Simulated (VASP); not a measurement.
Here is the system:

```
HfSe2
1.0
    1.85462    -3.21229     0.00000
    1.85462     3.21229     0.00000
    0.00000     0.00000     6.16583
Hf Se
1 2
Direct
  0.00000   0.00000   0.00000
  0.33333   0.66667   0.25475
  0.66667   0.33333   0.74525
```

The numbers are results of PBEsol GGA, VASP's PBE PAW potentials (set 64) (plane waves; VASP 6.6.1), not measurements. Settings: 400 eV cut-off, Gaussian smearing of 0.050 eV, potentials Hf_pv Se.

Without a dispersion term in the relaxation, distances and binding between the weakly bound layers, chains or molecules are unreliable, and so is what depends on them. Unless said otherwise, spin-orbit coupling is left out, though it shifts the bands of the heavy elements here.

Q: What does the run give for the band gap (along the path) with the smallest direct gap where there is one?

A: 
```json
{
 "band gap (along the path)": "0.25 eV",
 "smallest direct gap (along the path)": "1.36 eV"
}
```

Only differences to runs with the same potentials and settings are physical.

The compound is HfSe2 in the 1T layered structure. It was relaxed first.
